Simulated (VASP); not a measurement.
These are HSE06 screened hybrid, VASP's PBE PAW potentials (set 64) (plane waves; VASP) values and carry that method's errors.

A VASP calculation is set up with these files.

**INCAR**
```
SYSTEM  =  PSi63
PREC  =  Normal; ENCUT  =  400; LREAL  =  Auto
LASPH  =  .TRUE.; ISYM  =  0; NELECT  =  258.0
EDIFF  =  1E-5; NELM  =  50; NELMIN  =  4
ALGO  =  Normal
ISMEAR  =  0; SIGMA  =  0.05
GGA  =  PE; LHFCALC  =  .TRUE.; AEXX  =  0.25
HFSCREEN  =  0.2; PRECFOCK  =  Fast
ISIF  =  0
LWAVE  =  .FALSE.; LCHARG  =  .FALSE.
```

File POSCAR:
```
PSi63
1
   10.9370747000     0.0000000000     0.0000000000
    0.0000000000    10.9370747000     0.0000000000
    0.0000000000     0.0000000000    10.9370747000
Si P
63 1
Direct
  0.4999554500   0.9997318298   0.9996785747
  0.6256016885   0.1260991197   0.1262712903
  0.7497732976   0.2501084087   0.0006148007
  0.8735052205   0.3743745847   0.1263751347
  0.7496559946   0.0003407884   0.2502063227
  0.8732189566   0.1263366696   0.3743915800
  0.9999967241   0.9999430093   0.0000036891
  0.1255548298   0.1255496557   0.1255695147
  0.2501251416   0.2500368989   0.9991775964
  0.3742511138   0.3740965447   0.1253165378
  0.4999692981   0.5000493417   0.9998287167
  0.6256392533   0.6255403777   0.1257567845
  0.7497684439   0.7496849885   0.9995213416
  0.8743531614   0.8743517741   0.1255966135
  0.2500266260   0.9989946335   0.2500014551
  0.3741553659   0.1251615882   0.3741559185
  0.4993641616   0.2501205876   0.2503310584
  0.6266765399   0.3726981266   0.3729789193
  0.7491702813   0.5001601312   0.2507182369
  0.8741407854   0.6255351184   0.3742230520
  0.4999829673   0.9996687934   0.4999828943
  0.6257752519   0.1252473350   0.6257328936
  0.7492439375   0.2504678426   0.5005332731
  0.8744477803   0.3741359239   0.6256365383
  0.7499593225   0.9990784885   0.7498824798
  0.8744433445   0.1255620578   0.8744210851
  0.9997861534   0.5000120814   0.9996406731
  0.1262706660   0.6255711797   0.1260908118
  0.2502401971   0.7495908482   0.0003088117
  0.3744384780   0.8732945454   0.1261526725
  0.9991551870   0.2500018739   0.2501665644
  0.1253397500   0.3740219300   0.3743213516
  0.2501044339   0.4991589300   0.2501337620
  0.3722755564   0.6270088507   0.3723775296
  0.5002974954   0.7492645135   0.2504633438
  0.6256315457   0.8740226981   0.3742990138
  0.9997489067   0.0000060665   0.4998993741
  0.1264870815   0.1261625664   0.6256213384
  0.2504771692   0.2502171927   0.4993832390
  0.3732807950   0.3727354019   0.6265439936
  0.6269375210   0.6265018420   0.6265833459
  0.7494087188   0.7492070159   0.4995191099
  0.8736872130   0.8732770563   0.6255477036
  0.2502924847   0.0002873239   0.7497021337
  0.3743770298   0.1262569828   0.8733276748
  0.5005952318   0.2503367947   0.7493459472
  0.6257071122   0.3741877518   0.8743725052
  0.7493560645   0.4993099267   0.7492679011
  0.8733145995   0.6256123459   0.8733788721
  0.0004040838   0.7495901844   0.2500860494
  0.1260969295   0.8734208464   0.3743817335
  0.9999009172   0.5000556985   0.4999782641
  0.1258251266   0.6255009735   0.6256904986
  0.2503347036   0.7494018785   0.5003113001
  0.3743450679   0.8739787078   0.6256132612
  0.0006630329   0.2500432468   0.7497377030
  0.1264425943   0.3743821810   0.8733511061
  0.2508952251   0.5000544204   0.7490246645
  0.3743267716   0.6254958976   0.8739991326
  0.4996804843   0.7489395087   0.7490814036
  0.6255398283   0.8731478701   0.8734030314
  0.9995668898   0.7496160826   0.7498384113
  0.1256421011   0.8743357554   0.8743998341
  0.4996279153   0.4999384112   0.4993646319
```

File KPOINTS:
```
K-points
0
Gamma
  1 1 1
```

POTCAR, in this order: Si P (PBE.64 set). Program: vasp_gam. Read from the step before: WAVECAR.

The run wrote:

### OUTCAR
```
 ion  position               nearest neighbor table
   1  0.500  1.000  1.000-  30 2.39  61 2.39  45 2.39   2 2.39
   2  0.626  0.126  0.126-   5 2.36   3 2.36  17 2.36   1 2.39
   3  0.750  0.250  0.001-   4 2.36   2 2.36  47 2.36  26 2.37
   4  0.874  0.374  0.126-   3 2.36  31 2.36  19 2.36  27 2.39
   5  0.750  0.000  0.250-   2 2.36   6 2.36  36 2.36  14 2.37
   6  0.873  0.126  0.374-   5 2.36  31 2.36  23 2.36  37 2.39
   7  1.000  1.000  0.000-   8 2.38  26 2.38  14 2.38  63 2.38
   8  0.126  0.126  0.126-  31 2.37   9 2.37  15 2.37   7 2.38
   9  0.250  0.250  0.999-  57 2.36  45 2.36  10 2.36   8 2.37
  10  0.374  0.374  0.125-  33 2.36  17 2.36   9 2.36  11 2.38
  11  0.500  0.500  1.000-  59 2.38  47 2.38  12 2.38  10 2.38
  12  0.626  0.626  0.126-  35 2.36  19 2.36  13 2.36  11 2.38
  13  0.750  0.750  1.000-  49 2.36  61 2.36  12 2.36  14 2.37
  14  0.874  0.874  0.126-   5 2.37  50 2.37  13 2.37   7 2.38
  15  0.250  0.999  0.250-  51 2.36  30 2.36  16 2.36   8 2.37
  16  0.374  0.125  0.374-  39 2.36  17 2.36  15 2.36  21 2.38
  17  0.499  0.250  0.250-  18 2.35  16 2.36  10 2.36   2 2.36
  18  0.627  0.373  0.373-  19 2.35  23 2.35  17 2.35  64 2.40
  19  0.749  0.500  0.251-  18 2.35  20 2.36  12 2.36   4 2.36
  20  0.874  0.626  0.374-  42 2.36  19 2.36  50 2.36  52 2.38
  21  0.500  1.000  0.500-  55 2.38  36 2.38  22 2.38  16 2.38
  22  0.626  0.125  0.626-  46 2.36  23 2.36  25 2.36  21 2.38
  23  0.749  0.250  0.501-  18 2.35  22 2.36  24 2.36   6 2.36
  24  0.874  0.374  0.626-  48 2.36  23 2.36  56 2.36  52 2.38
  25  0.750  0.999  0.750-  43 2.36  61 2.36  22 2.36  26 2.37
  26  0.874  0.126  0.874-  56 2.37   3 2.37  25 2.37   7 2.38
  27  1.000  0.500  1.000-  49 2.39  28 2.39  57 2.39   4 2.39
  28  0.126  0.626  0.126-  29 2.36  50 2.36  33 2.36  27 2.39
  29  0.250  0.750  0.000-  30 2.36  28 2.36  59 2.36  63 2.37
  30  0.374  0.873  0.126-  29 2.36  15 2.36  35 2.36   1 2.39
  31  0.999  0.250  0.250-   4 2.36   6 2.36  32 2.36   8 2.37
  32  0.125  0.374  0.374-  39 2.36  33 2.36  31 2.36  52 2.38
  33  0.250  0.499  0.250-  34 2.35  10 2.36  32 2.36  28 2.36
  34  0.372  0.627  0.372-  35 2.35  33 2.35  54 2.35  64 2.41
  35  0.500  0.749  0.250-  34 2.35  12 2.36  36 2.36  30 2.36
  36  0.626  0.874  0.374-  42 2.36  35 2.36   5 2.36  21 2.38
  37  1.000  0.000  0.500-   6 2.39  43 2.39  51 2.39  38 2.39
  38  0.126  0.126  0.626-  44 2.36  56 2.36  39 2.36  37 2.39
  39  0.250  0.250  0.499-  40 2.35  16 2.36  32 2.36  38 2.36
  40  0.373  0.373  0.627-  58 2.35  39 2.35  46 2.35  64 2.40
  41  0.627  0.627  0.627-  60 2.35  42 2.35  48 2.35  64 2.41
  42  0.749  0.749  0.500-  41 2.35  20 2.36  36 2.36  43 2.36
  43  0.874  0.873  0.626-  62 2.36  25 2.36  42 2.36  37 2.39
  44  0.250  0.000  0.750-  45 2.36  38 2.36  55 2.36  63 2.37
  45  0.374  0.126  0.873-  44 2.36   9 2.36  46 2.36   1 2.39
  46  0.501  0.250  0.749-  40 2.35  22 2.36  47 2.36  45 2.36
  47  0.626  0.374  0.874-  48 2.36  46 2.36   3 2.36  11 2.38
  48  0.749  0.499  0.749-  41 2.35  47 2.36  24 2.36  49 2.36
  49  0.873  0.626  0.873-  13 2.36  62 2.36  48 2.36  27 2.39
  50  0.000  0.750  0.250-  51 2.36  28 2.36  20 2.36  14 2.37
  51  0.126  0.873  0.374-  50 2.36  15 2.36  54 2.36  37 2.39
  52  1.000  0.500  0.500-  20 2.38  24 2.38  53 2.38  32 2.38
  53  0.126  0.626  0.626-  54 2.36  58 2.36  62 2.36  52 2.38
  54  0.250  0.749  0.500-  34 2.35  53 2.36  55 2.36  51 2.36
  55  0.374  0.874  0.626-  60 2.36  54 2.36  44 2.36  21 2.38
  56  0.001  0.250  0.750-  57 2.36  38 2.36  24 2.36  26 2.37
  57  0.126  0.374  0.873-  56 2.36   9 2.36  58 2.36  27 2.39
  58  0.251  0.500  0.749-  40 2.35  59 2.36  53 2.36  57 2.36
  59  0.374  0.625  0.874-  60 2.36  58 2.36  29 2.36  11 2.38
  60  0.500  0.749  0.749-  41 2.35  59 2.36  55 2.36  61 2.36
  61  0.626  0.873  0.873-  13 2.36  25 2.36  60 2.36   1 2.39
  62  1.000  0.750  0.750-  49 2.36  43 2.36  53 2.36  63 2.37
  63  0.126  0.874  0.874-  29 2.37  44 2.37  62 2.37   7 2.38
  64  0.500  0.500  0.499-  18 2.40  40 2.40  41 2.41  34 2.41
 Subroutine IBZKPT returns following result:
 Found      1 irreducible k-points:

 Following reciprocal coordinates:
            Coordinates               Weight
  0.000000  0.000000  0.000000      1.000000
 Subroutine IBZKPT_HF returns following result:
   k-points           NKPTS =      1   k-points in BZ     NKDIM =      1   number of bands    NBANDS=    162
   number of dos      NEDOS =    301   number of ions     NIONS =     64
   total plane-waves  NPLWV = 157464
...
```

**OSZICAR**
```
       N       E                     dE             d eps       ncg     rms          rms(c)
DAV:   1    -0.390511931055E+03   -0.39051E+03   -0.12662E+01   324   0.802E+00    0.194E+01
DAV:   2    -0.390607351411E+03   -0.95420E-01   -0.29606E-01   376   0.118E+00    0.126E+01
DAV:   3    -0.390594288566E+03    0.13063E-01   -0.12275E-02   358   0.210E-01    0.749E+00
DAV:   4    -0.390588232039E+03    0.60565E-02   -0.21180E-03   358   0.914E-02    0.433E+00
DAV:   5    -0.390586071219E+03    0.21608E-02   -0.56774E-04   342   0.501E-02    0.248E+00
DAV:   6    -0.390585332781E+03    0.73844E-03   -0.22304E-04   350   0.316E-02    0.141E+00
DAV:   7    -0.390585088203E+03    0.24458E-03   -0.89710E-05   342   0.193E-02    0.799E-01
DAV:   8    -0.390585012766E+03    0.75436E-04   -0.26834E-05   206   0.108E-02    0.458E-01
DAV:   9    -0.390584992541E+03    0.20225E-04   -0.11719E-05   190   0.746E-03    0.259E-01
DAV:  10    -0.390584988731E+03    0.38099E-05   -0.41753E-06   182   0.446E-03
   1 F= -.39058499E+03 E0= -.39058499E+03  d E =-.198460E-09
```

### OUTCAR
```
------------------------ aborting loop because EDIFF is reached ----------------------------------------
  volume of cell :     1308.29
      direct lattice vectors                 reciprocal lattice vectors
    10.937074700  0.000000000  0.000000000     0.091432127  0.000000000  0.000000000
     0.000000000 10.937074700  0.000000000     0.000000000  0.091432127  0.000000000
     0.000000000  0.000000000 10.937074700     0.000000000  0.000000000  0.091432127
 POSITION                                       TOTAL-FORCE (eV/Angst)
 -----------------------------------------------------------------------------------
      5.46805     10.93414     10.93356         0.002074      0.000477      0.001499
      6.84225      1.37916      1.38104        -0.009369      0.000472     -0.004958
      8.20033      2.73545      0.00672         0.005323     -0.007685     -0.010633
      9.55359      4.09456      1.38217        -0.000952      0.002310     -0.000721
      8.19904      0.00373      2.73653         0.004078     -0.005678     -0.003692
      9.55046      1.38175      4.09475         0.005433      0.000322      0.002106
     10.93704     10.93645      0.00004         0.000843      0.000471     -0.000556
      1.37320      1.37315      1.37336        -0.006370     -0.013949     -0.006645
      2.73564      2.73467     10.92808        -0.003699     -0.002962      0.011607
      4.09321      4.09152      1.37060         0.010202      0.006411      0.014840
      5.46820      5.46908     10.93520        -0.001381     -0.011628      0.002450
      6.84266      6.84158      1.37541        -0.000888     -0.005114     -0.006690
      8.20027      8.19936     10.93184        -0.004476      0.001062      0.001881
      9.56287      9.56285      1.37366         0.011667      0.005672     -0.011484
      2.73456     10.92608      2.73428         0.002787      0.011530      0.000387
      4.09217      1.36890      4.09217         0.007552      0.010476      0.004926
      5.46158      2.73559      2.73789        -0.004692      0.011840      0.003462
      6.85401      4.07623      4.07930        -0.024888      0.013970      0.019457
      8.19373      5.47029      2.74212         0.005037      0.013564     -0.008792
      9.56054      6.84152      4.09291         0.006250     -0.005359      0.002073
      5.46835     10.93345      5.46835        -0.000190     -0.001863     -0.001949
      6.84415      1.36984      6.84369        -0.006621      0.005641     -0.004463
      8.19454      2.73939      5.47437        -0.000948     -0.000343      0.009226
      9.56390      4.09195      6.84263        -0.009457      0.004853     -0.007716
      8.20236     10.92700      8.20152        -0.002945      0.008238     -0.002379
      9.56385      1.37328      9.56361         0.003149     -0.016366      0.005113
     10.93474      5.46867     10.93314         0.004592     -0.003832      0.003457
      1.38103      6.84192      1.37906        -0.004487     -0.014121      0.004230
      2.73690      8.19833      0.00338        -0.002569      0.004128     -0.002160
      4.09526      9.55129      1.37974        -0.002418      0.006218      0.002631
     10.92783      2.73429      2.73609         0.012350     -0.001302     -0.003261
      1.37085      4.09071      4.09398         0.014987      0.013717      0.002247
      2.73541      5.45934      2.73573         0.007478     -0.000339      0.008450
      4.07161      6.85764      4.07272         0.034643     -0.030907      0.033702
      5.47179      8.19476      2.73934         0.011601     -0.000400      0.001773
      6.84258      9.55925      4.09374        -0.008804      0.003391      0.003299
     10.93433      0.00007      5.46744         0.001483     -0.006510      0.003481
      1.38340      1.37985      6.84247        -0.008021     -0.001565     -0.013866
      2.73949      2.73664      5.46179         0.004257      0.005947     -0.006482
      4.08260      4.07663      6.85256         0.018279      0.011695     -0.018758
      6.85686      6.85210      6.85299        -0.025102     -0.024204     -0.020828
      8.19634      8.19413      5.46328        -0.001567     -0.000791     -0.011633
      9.55558      9.55110      6.84166        -0.003447      0.006214     -0.001515
      2.73747      0.00314      8.19955        -0.007726     -0.005205      0.001029
      4.09459      1.38088      9.55165         0.005806      0.000659      0.008036
      5.47505      2.73795      8.19565         0.004852      0.007493     -0.007703
      6.84341      4.09252      9.56308        -0.010196      0.002958     -0.008606
      8.19576      5.46099      8.19480        -0.001142     -0.009714     -0.002166
      9.55151      6.84237      9.55221         0.005070     -0.012407     -0.001588
      0.00442      8.19832      2.73521        -0.002095      0.005433     -0.001311
      1.37913      9.55267      4.09464         0.000138      0.002791     -0.003807
     10.93599      5.46915      5.46830         0.001861     -0.010227     -0.003514
      1.37616      6.84115      6.84322        -0.008280     -0.003332     -0.006376
      2.73793      8.19626      5.47194         0.003758     -0.004012      0.007226
      4.09424      9.55877      6.84238         0.004624      0.002647     -0.009143
      0.00725      2.73474      8.19994        -0.010108     -0.004583      0.002494
      1.38291      4.09465      9.55191         0.001358     -0.001172      0.003260
      2.74406      5.46913      8.19214        -0.011368      0.019824      0.009994
      4.09404      6.84110      9.55899         0.002331     -0.008023      0.004714
      5.46504      8.19121      8.19276        -0.014886      0.006177      0.000908
      6.84158      9.54968      9.55247        -0.000732      0.007410      0.000512
     10.93234      8.19861      8.20104         0.002550      0.004364     -0.004492
      1.37416      9.56268      9.56338        -0.014504      0.006654      0.008134
      5.46447      5.46786      5.46159         0.007913     -0.001437      0.009283
 -----------------------------------------------------------------------------------
    total drift:                               -0.004215      0.052806     -0.015618
  FREE ENERGIE OF THE ION-ELECTRON SYSTEM (eV)
  ---------------------------------------------------
  free  energy   TOTEN  =      -390.5849887312 eV

  energy  without entropy=     -390.5849887310  energy(sigma->0) =     -390.58498873

  exchange ACFDT corr.  =         0.00000000  see jH, gK, PRB 81, 115126
```
(Selected blocks of OUTCAR.)

**OUTCAR**
```
 val. band max:        6.1626476705   @ k =   0.0000   0.0000   0.0000

 cond. band min:       6.6096394989   @ k =   0.0000   0.0000   0.0000


 Fermi energy:         6.3828026790

 k-point     1 :       0.0000    0.0000    0.0000
  band No.  band energies     occupation
      1      -8.1979      2.00000
      2      -7.4973      2.00000
      3      -6.7323      2.00000
      4      -6.7313      2.00000
      5      -6.7295      2.00000
      6      -6.6467      2.00000
      7      -6.6459      2.00000
      8      -6.2309      2.00000
      9      -5.7117      2.00000
     10      -5.7114      2.00000
     11      -5.7113      2.00000
     12      -5.6679      2.00000
     13      -5.6654      2.00000
     14      -5.6636      2.00000
     15      -5.6481      2.00000
     16      -5.6470      2.00000
     17      -5.6463      2.00000
     18      -5.5422      2.00000
     19      -5.5418      2.00000
     20      -5.3549      2.00000
     21      -5.3542      2.00000
     22      -5.3538      2.00000
     23      -5.3051      2.00000
     24      -3.9910      2.00000
     25      -3.3764      2.00000
     26      -3.3762      2.00000
     27      -3.3757      2.00000
     28      -3.3644      2.00000
     29      -3.3639      2.00000
     30      -3.1928      2.00000
     31      -3.1917      2.00000
     32      -3.1903      2.00000
     33      -3.1892      2.00000
     34      -3.1880      2.00000
     35      -3.1861      2.00000
     36      -3.1855      2.00000
     37      -3.1349      2.00000
     38      -3.1333      2.00000
     39      -3.1332      2.00000
     40      -3.1068      2.00000
     41      -3.1062      2.00000
     42      -2.4418      2.00000
     43      -2.3601      2.00000
     44      -2.3600      2.00000
     45      -2.3595      2.00000
     46      -1.0955      2.00000
     47      -0.8323      2.00000
     48      -0.8309      2.00000
     49      -0.8296      2.00000
     50      -0.7359      2.00000
     51      -0.7345      2.00000
...
```

The cell is charged, with a uniform compensating background. The supercell is sampled at Γ alone, which is coarse: total energies, pressure and levels can be off, energies of defects by several tenths of an eV.

The cell is a supercell with a defect, built from Si (diamond): P_Si, charge -1. The level printed as "val. band max" (6.16 eV) is the donor's filled level, drawn from the conduction band. Silicon's own valence band ends lower, at 5.20 eV, so the distance from the printed maximum to "cond. band min" is not silicon's band gap. Nor is it the donor's true depth: phosphorus is a shallow donor in silicon, its electron spreads much wider than this 64-atom cell, and squeezing it into the cell puts the level far too deep. The cell's shape comes from a PBE relaxation. The run is not spin-polarised, so no state with unpaired spins was tried.
